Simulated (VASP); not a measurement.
# CdSe (buckled honeycomb sheet of CdSe) in VASP: a series of runs

Runs on CdSe (buckled honeycomb sheet of CdSe). Level: PBE. Tasks: single point.

All numbers are computed with VASP 6.6.1; they aren't measurements. Logs are shortened: lines on timing, memory, paths and dates and some standing lists are left out, and cuts for length are marked.

### Step 1. The cell of the first run

The cell holds a slab with vacuum, 2 atoms: a = 4.424 Å, b = 4.424 Å, c = 13.600 Å, α = 90.00°, β = 90.00°, γ = 120.00°.

### Step 2. Single point, PBE

INCAR

```
ALGO = Normal ; EDIFF = 1E-7
ENCUT = 520 ; GGA = PE
ISIF = 2 ; ISMEAR = -1
LASPH = True ; LCHARG = False
LREAL = False ; LWAVE = False
NBANDS = 16 ; NELM = 60
PREC = Accurate ; SIGMA = 0.05
```

KPOINTS

```
k-points
0
Gamma
  6 6 1
```

POSCAR

```
CdSe
1.0
    4.4239961495      0.0000000000      0.0000000000
   -2.2119980747      3.8312930517      0.0000000000
    0.0000000000      0.0000000000     13.6000000000
Cd Se
1 1
Direct
    0.3333333333      0.6666666667      0.5131220933
    0.6666666667      0.3333333333      0.4868779067
```

Potentials or basis: VASP PAW PBE potentials, release 64 (Cd, Se).

Command:

```sh
cat potpaw_PBE.64/Cd/POTCAR potpaw_PBE.64/Se/POTCAR > POTCAR
mpirun -np 1 vasp_std > vasp.out
```

OUTCAR:

```text
EDIFF = 1E-7
   ENCUT = 520
   GGA = PE
   ISIF = 2
   ISMEAR = -1
   LASPH = True
   LREAL = False
   NELM = 60
   PREC = Accurate

 ion  position               nearest neighbor table
   1  0.333  0.667  0.513-   2 2.58   2 2.58   2 2.58
   2  0.667  0.333  0.487-   1 2.58   1 2.58   1 2.58

  LATTYP: Found a hexagonal cell.
 ALAT       =     4.4239961495
 C/A-ratio  =     3.0741437245

  Lattice vectors:

 A1 = (   4.4239961495,   0.0000000000,   0.0000000000)
 A2 = (  -2.2119980747,   3.8312930517,   0.0000000000)
 A3 = (   0.0000000000,   0.0000000000,  13.6000000000)

Analysis of symmetry for initial positions (statically):
=====================================================================
 Subroutine PRICEL returns:
 Original cell was already a primitive cell.

 Routine SETGRP: Setting up the symmetry group for a
 hexagonal supercell.

 Subroutine GETGRP returns: Found  6 space group operations
 (whereof  6 operations were pure point group operations)
 out of a pool of 24 trial point group operations.

The static configuration has the point symmetry C_3v.

Analysis of symmetry for dynamics (positions and initial velocities):
=====================================================================
 Subroutine PRICEL returns:
 Original cell was already a primitive cell.

 Routine SETGRP: Setting up the symmetry group for a
 hexagonal supercell.

 Subroutine GETGRP returns: Found  6 space group operations
 (whereof  6 operations were pure point group operations)
 out of a pool of 24 trial point group operations.

The dynamic configuration has the point symmetry C_3v.

 Subroutine INISYM returns: Found  6 space group operations
 (whereof  6 operations are pure point group operations),
 and found     1 'primitive' translations

----------------------------------------------------------------------------------------

                                     Primitive cell

  volume of cell :     230.5149

  direct lattice vectors                    reciprocal lattice vectors
     4.423996149  0.000000000  0.000000000     0.226039980  0.130504243  0.000000000
    -2.211998075  3.831293052  0.000000000     0.000000000  0.261008486  0.000000000
     0.000000000  0.000000000 13.600000000     0.000000000  0.000000000  0.073529412

  length of vectors
     4.423996149  4.423996149 13.600000000     0.261008486  0.261008486  0.073529412

  position of ions in fractional coordinates (direct lattice)
     0.333333333  0.666666667  0.513122093
     0.666666667  0.333333333  0.486877907

  ion indices of the primitive-cell ions
   primitive index   ion index
                 1           1
                 2           2

----------------------------------------------------------------------------------------

 KPOINTS: k-points

Automatic generation of k-mesh.
 Grid dimensions read from file:
 generate k-points for:    6    6    1

 Generating k-lattice:

  Cartesian coordinates                     Fractional coordinates (reciprocal lattice)
     0.037673330  0.021750707  0.000000000     0.166666667  0.000000000  0.000000000
     0.000000000  0.043501414  0.000000000     0.000000000  0.166666667  0.000000000
     0.000000000  0.000000000  0.073529412     0.000000000  0.000000000  1.000000000

  Length of vectors
     0.043501414  0.043501414  0.073529412

  Shift w.r.t. Gamma in fractional coordinates (k-lattice)
     0.000000000  0.000000000  0.000000000

 Subroutine IBZKPT returns following result:
 ===========================================

 Found      7 irreducible k-points:

 Following reciprocal coordinates:
            Coordinates               Weight
  0.000000  0.000000  0.000000      1.000000
  0.166667  0.000000  0.000000      6.000000
  0.333333  0.000000  0.000000      6.000000
  0.500000  0.000000  0.000000      3.000000
  0.166667  0.166667  0.000000      6.000000
  0.333333  0.166667  0.000000     12.000000
  0.333333  0.333333  0.000000      2.000000
   k-points           NKPTS =      7   k-points in BZ     NKDIM =      7   number of bands    NBANDS=     16
   number of dos      NEDOS =    301   number of ions     NIONS =      2
   total plane-waves  NPLWV = 139968
   dimension x,y,z NGX =    36 NGY =   36 NGZ =  108
   dimension x,y,z NGXF=    72 NGYF=   72 NGZF=  216
   ions per type =               1   1
   NGX,Y,Z   is equivalent  to a cutoff of  13.53, 13.53, 13.20 a.u.
   NGXF,Y,Z  is equivalent  to a cutoff of  27.06, 27.06, 26.40 a.u.
 SYSTEM =  unknown system
   PREC   = accura    normal or accurate (medium, high low for compatibility)
   ISTART =      0    job   : 0-new  1-cont  2-samecut
   ICHARG =      2    charge: 1-file 2-atom 10-const
   ISPIN  =      1    spin polarized calculation?
   LNONCOLLINEAR =      F non collinear calculations
   LSORBIT =      F    spin-orbit coupling
   LASPH  =      T    aspherical Exc in radial PAW
   ENCUT  =  520.0 eV  38.22 Ry    6.18 a.u.   8.23  8.23 25.29*2*pi/ulx,y,z
   NELM   =     60;   NELMIN=  2; NELMDL= -5     # of ELM steps
   EDIFF  = 0.1E-06   stopping-criterion for ELM
   LREAL  =      F    real-space projection
   EDIFFG = 0.1E-05   stopping-criterion for IOM
   NSW    =      0    number of steps for IOM
   IBRION =     -1    ionic relax: 0-MD 1-quasi-New 2-CG
   NFREE  =      0    steps in history (QN), initial steepest desc. (CG)
   ISIF   =      2    stress and relaxation
   ISYM   =      2    0-nonsym 1-usesym 2-fastsym
   POTIM  = 0.5000    time-step for ionic-motion
   TEBEG  =    0.0;   TEEND  =   0.0 temperature during run
   PSTRESS=    0.0 pullay stress
   NELECT =      18.0000    total number of electrons
   NUPDOWN=      -1.0000    fix difference up-down
   EMIN   =  10.00;   EMAX   =-10.00  energy-range for DOS
   EFERMI =   0.00;   METHOD = LEGACY
   ISMEAR =    -1;   SIGMA  =   0.05  broadening in eV -4-tet -1-fermi 0-gaus
   EFERMI_NEDOS =   21; number of points for ismear=-14 and -15
   IALGO  =     38    algorithm
   IMIX   =      4    mixing-type and parameters
     AMIX     =   0.40;   BMIX     =  1.00
     AMIX_MAG =   1.60;   BMIX_MAG =  1.00
  volume/ion in A,a.u.               =     115.26       777.80
  Fermi-wavevector in a.u.,A,eV,Ry     =   0.699733  1.322305  6.661779  0.489627
  Thomas-Fermi vector in A             =   1.783693
   LORBIT       =      0    0 simple, 1 ext, 2 COOP (PROOUT), +10 PAW based schemes
   GGA     = PE    functional components
   LHFCALC =     F    Hartree Fock is set to
   AEXX    =    0.0000 exact exchange contribution
   IVDW    =     0    specifies the selected vdW correction
   LEPSILON=     F    determine dielectric tensor
   LRPA    =     F    only Hartree local field effects (RPA)
 non-spin polarized calculation
  energy-cutoff  :      520.00
  volume of cell :      230.51
 maximum number of plane-waves:      6234
 NGX is ok and might be reduce to    36
   NGX = 17   NGY = 17   NGZ = 51

 number of electron      18.0000003 magnetization

 Free energy of the ion-electron system (eV)
  ---------------------------------------------------
  ext. energy  EPLUGINS =         0.00000000
  ---------------------------------------------------
  free energy    TOTEN  =        -4.97933330 eV

  energy without entropy =       -4.97933282  energy(sigma->0) =       -4.97933306

 E-fermi :  -3.5002     XC(G=0):  -2.9761

 val. band max:       -4.1440328359   @ k =   0.0000   0.0000   0.0000
 cond. band min:      -2.9013537557   @ k =   0.0000   0.0000   0.0000
 fundamental gap:      1.2426790802
 Fermi energy:        -3.5001985755

 k-point     1 :       0.0000    0.0000    0.0000
  band No.  band energies     occupation
      1     -15.9357      2.00000
      2     -11.8948      2.00000
      3     -11.8948      2.00000
      4     -11.5181      2.00000
      5     -11.5181      2.00000
      6     -11.3827      2.00000
[... 8 lines left out ...]
     15       2.3653      0.00000
     16       3.2017      0.00000

 k-point     2 :       0.1667    0.0000    0.0000
  band No.  band energies     occupation
      1     -15.8682      2.00000
      2     -11.8571      2.00000
      3     -11.8456      2.00000
      4     -11.5384      2.00000
      5     -11.5195      2.00000
      6     -11.3512      2.00000
[... 8 lines left out ...]
     15       3.0881      0.00000
     16       3.1374      0.00000

 k-point     3 :       0.3333    0.0000    0.0000
  band No.  band energies     occupation
      1     -15.7316      2.00000
      2     -11.7467      2.00000
      3     -11.7444      2.00000
      4     -11.5719      2.00000
      5     -11.5197      2.00000
      6     -11.2699      2.00000
[... 8 lines left out ...]
     15       3.7714      0.00000
     16       4.6377      0.00000

 k-point     4 :       0.5000    0.0000    0.0000
  band No.  band energies     occupation
      1     -15.6628      2.00000
      2     -11.6937      2.00000
      3     -11.6804      2.00000
      4     -11.5803      2.00000
      5     -11.5168      2.00000
      6     -11.2006      2.00000
[... 8 lines left out ...]
     15       4.2233      0.00000
     16       4.6338      0.00000

 k-point     5 :       0.1667    0.1667    0.0000
  band No.  band energies     occupation
      1     -15.7660      2.00000
      2     -11.8053      2.00000
      3     -11.7464      2.00000
      4     -11.5630      2.00000
      5     -11.5225      2.00000
      6     -11.2905      2.00000
[... 8 lines left out ...]
     15       3.4208      0.00000
     16       4.2157      0.00000

 k-point     6 :       0.3333    0.1667    0.0000
  band No.  band energies     occupation
      1     -15.6633      2.00000
      2     -11.7245      2.00000
      3     -11.6676      2.00000
      4     -11.5801      2.00000
      5     -11.5262      2.00000
      6     -11.1743      2.00000
[... 8 lines left out ...]
     15       4.0623      0.00000
     16       4.2065      0.00000

 k-point     7 :       0.3333    0.3333    0.0000
  band No.  band energies     occupation
      1     -15.6296      2.00000
      2     -11.6849      2.00000
      3     -11.6717      2.00000
      4     -11.5801      2.00000
      5     -11.5401      2.00000
      6     -11.0877      2.00000
[... 8 lines left out ...]
     15       4.3404      0.00000
     16       4.4761      0.00000

------------------------ aborting loop because EDIFF is reached ----------------------------------------

  FORCE on cell =-STRESS in cart. coord.  units (eV):
  Direction    XX          YY          ZZ          XY          YZ          ZX
  --------------------------------------------------------------------------------------
  -------------------------------------------------------------------------------------
  Total        0.1448325      0.1448325     -0.0005690      0.0000000      0.0000000      0.0000000
  in kB        1.0066476      1.0066476     -0.0039549      0.0000000      0.0000000      0.0000000
  external PRESSURE =       0.6697801 kB  Pullay stress =       0.0000000 kB

 VOLUME and BASIS-vectors are now :
 -----------------------------------------------------------------------------
  energy-cutoff  :      520.00
  volume of cell :      230.51
      direct lattice vectors                 reciprocal lattice vectors
     4.423996149  0.000000000  0.000000000     0.226039980  0.130504243  0.000000000
    -2.211998075  3.831293052  0.000000000     0.000000000  0.261008486  0.000000000
     0.000000000  0.000000000 13.600000000     0.000000000  0.000000000  0.073529412

 POSITION                                       TOTAL-FORCE (eV/Angst)
 -----------------------------------------------------------------------------------
     -0.00000      2.55420      6.97846         0.000000      0.000000      0.012091
      2.21200      1.27710      6.62154        -0.000000     -0.000000     -0.012091
 -----------------------------------------------------------------------------------
    total drift:                               -0.000000      0.000000     -0.000086

  FREE ENERGIE OF THE ION-ELECTRON SYSTEM (eV)
  ---------------------------------------------------
  free  energy   TOTEN  =        -4.9793333019 eV

  energy  without entropy=       -4.9793328237  energy(sigma->0) =       -4.97933306
```

It took 45 s on 1 thread of Intel Xeon Platinum 8488C (Sapphire Rapids), shared host; peak memory 0.36 GiB.

What came out:

| Quantity | Value |
| --- | --- |
| Free energy | -4.9793 eV |
| Largest force | 0.012 eV/Å |
| Band gap on the k mesh | 1.24 eV, direct |

Forces on the atoms (eV/Å):
```
Cd   0.000  0.000  0.012
Se   0.000  0.000 -0.012
```

Levels at points of the mesh, in eV from the valence-band top:
```csv
k point,band 5,band 6,band 7,band 8,band 9,band 10,band 11,band 12,band 13,band 14
"(0.00, 0.00, 0.00)",-7.37,-7.24,-1.20,0.00,0.00,1.24,4.70,5.46,6.50,6.51
"(0.50, 0.00, 0.00)",-7.37,-7.06,-3.57,-1.16,-0.24,3.21,4.25,6.95,7.24,7.83
```

### Step 3. Single point, PBE

This run uses another cell than the first one, of 114.91 Å³/atom, 0.997 times its volume.

INCAR

```
SYSTEM = CdSe
PREC = Accurate
ENCUT = 520
EDIFF = 1E-7
ISMEAR = -1
SIGMA = 0.05
LREAL = .FALSE.
LASPH = .TRUE.
NELM = 80
ALGO = Normal
ISIF = 2
LWAVE = .FALSE.
LCHARG = .TRUE.
GGA = PE
LELF = .TRUE.
LVHAR = .TRUE.
NBANDS = 16
```

KPOINTS

```
regular mesh
0
G
  6 6 1
  0 0 0
```

POSCAR

```
CdSe
1.0
    4.4173994955      0.0000000000      0.0000000000
   -2.2086997477      3.8255801817      0.0000000000
    0.0000000000      0.0000000000     13.6000000000
Cd Se
1 1
Direct
    0.3333333333      0.6666666667      0.5144725072
    0.6666666667      0.3333333333      0.4855274928
```

Potentials or basis: VASP PAW PBE potentials, release 64 (Cd, Se).

Command:

```sh
cat potpaw_PBE.64/Cd/POTCAR potpaw_PBE.64/Se/POTCAR > POTCAR
mpirun -np 1 vasp_std > vasp.out
```

Wall time 68 s (1 thread of Intel Xeon Platinum 8488C (Sapphire Rapids), shared host); peak memory 0.36 GiB.

It converged, with:

```yaml
Free_energy: -4.9790 eV
Largest_force: 0.005 eV/Å
Band_gap_on_the_k_mesh: 1.27 eV, direct
```

Forces on the atoms (eV/Å):
```
Cd   0.000  0.000 -0.005
Se   0.000  0.000  0.005
```

Levels at points of the mesh, in eV from the valence-band top:
| k point | band 7 | band 8 | band 9 | band 10 | band 11 | band 12 |
| --- | --- | --- | --- | --- | --- | --- |
| (0.00, 0.00, 0.00) | -1.25 | 0.00 | 0.00 | 1.27 | 4.63 | 5.46 |
| (0.50, 0.00, 0.00) | -3.58 | -1.15 | -0.28 | 3.18 | 4.23 | 6.91 |
